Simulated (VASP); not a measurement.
Calculation: PBE GGA, VASP's PBE PAW potentials (set 64) (plane waves; VASP 6.6.1).

The input files of a VASP run:

**INCAR**
```
! general
SYSTEM =HfS2
PREC   =Accurate
ENCUT  =500
LREAL  =.False.   ! projection in real space or not
LASPH  =.True.   ! aspherical one-centre terms

! electronic loop
EDIFF  =1E-6
NELM   =100   ! most electronic steps
ALGO   =Normal   ! blocked Davidson
LMAXMIX=6   ! l cut-off of mixed one-centre charges

! smearing
ISMEAR =0
SIGMA  =0.05

! functional
GGA    =PE

! ions
IBRION =2
NSW    =40   ! most ionic steps
ISIF   =3
EDIFFG =-0.02   ! ionic stop

! output
LWAVE  =.False.
LCHARG =.False.
```

### POSCAR
```
HfS2
1
    1.8220343715    -3.1558558869     0.0000000000
    1.8220343715     3.1558558869     0.0000000000
    0.0000000000     0.0000000000     6.5671595952
Hf S
1 2
Direct
  0.0000000000   0.0000000000   0.0000000000
  0.3333330000   0.6666670000   0.2199079041
  0.6666670000   0.3333330000   0.7800920959
```

KPOINTS:
```
Automatic mesh
0
Gamma
7 7 4
0 0 0
```

POTCAR, in this order: Hf_pv S (PBE.64 set). Program: vasp_std.

The run wrote:

OSZICAR:
```
       N       E                     dE             d eps       ncg     rms          rms(c)
DAV:   1     0.981069400816E+02    0.98107E+02   -0.10874E+04   856   0.125E+03
DAV:   2    -0.185760793725E+02   -0.11668E+03   -0.11404E+03  1078   0.252E+02
DAV:   3    -0.247120151658E+02   -0.61359E+01   -0.61227E+01  1169   0.537E+01
DAV:   4    -0.247968591494E+02   -0.84844E-01   -0.84808E-01  1149   0.715E+00
DAV:   5    -0.247991055445E+02   -0.22464E-02   -0.22459E-02  1190   0.107E+00    0.486E+01
DAV:   6    -0.230319094151E+02    0.17672E+01   -0.58502E+00  1022   0.121E+01    0.367E+01
DAV:   7    -0.229907310800E+02    0.41178E-01   -0.18251E+00  1106   0.845E+00    0.351E+00
DAV:   8    -0.229293808545E+02    0.61350E-01   -0.31022E-01  1001   0.347E+00    0.182E+00
DAV:   9    -0.229270419260E+02    0.23389E-02   -0.28920E-02  1286   0.113E+00    0.889E-01
DAV:  10    -0.229270594810E+02   -0.17555E-04   -0.31553E-03  1134   0.319E-01    0.325E-01
DAV:  11    -0.229271691106E+02   -0.10963E-03   -0.67689E-04  1200   0.155E-01    0.326E-01
DAV:  12    -0.229271422096E+02    0.26901E-04   -0.12055E-04  1141   0.605E-02    0.969E-02
DAV:  13    -0.229271451628E+02   -0.29532E-05   -0.11224E-05  1085   0.240E-02    0.189E-02
DAV:  14    -0.229271462044E+02   -0.10416E-05   -0.17764E-06  1111   0.986E-03    0.646E-03
DAV:  15    -0.229271462331E+02   -0.28741E-07   -0.16201E-07   742   0.330E-03
   1 F= -.22927146E+02 E0= -.22927146E+02  d E =-.229271E+02
```

### OUTCAR
```
------------------------ aborting loop because EDIFF is reached ----------------------------------------
  FORCE on cell =-STRESS in cart. coord.  units (eV):
  Direction    XX          YY          ZZ          XY          YZ          ZX
  --------------------------------------------------------------------------------------
  Total        0.0158595      0.0158595      0.0228648      0.0000000      0.0000000     -0.0000000
  in kB        0.3364490      0.3364489      0.4850621      0.0000000      0.0000000     -0.0000000
  external PRESSURE =       0.3859867 kB  Pullay stress =       0.0000000 kB
  volume of cell :       75.52
      direct lattice vectors                 reciprocal lattice vectors
     1.822034372 -3.155855887  0.000000000     0.274418533 -0.158435625  0.000000000
     1.822034372  3.155855887  0.000000000     0.274418533  0.158435625  0.000000000
     0.000000000  0.000000000  6.567159595     0.000000000  0.000000000  0.152272834
  FREE ENERGIE OF THE ION-ELECTRON SYSTEM (eV)
  ---------------------------------------------------
  free  energy   TOTEN  =       -22.9271462331 eV

  energy  without entropy=      -22.9271462331  energy(sigma->0) =      -22.92714623

 reached required accuracy - stopping structural energy minimisation
```
(Selected blocks of OUTCAR.)

Without a dispersion term in the relaxation, distances and binding between the weakly bound layers, chains or molecules are unreliable, and so is what depends on them.

The compound is HfS2 in the 1T layered structure. It was relaxed first, which changed the volume by +13 %.
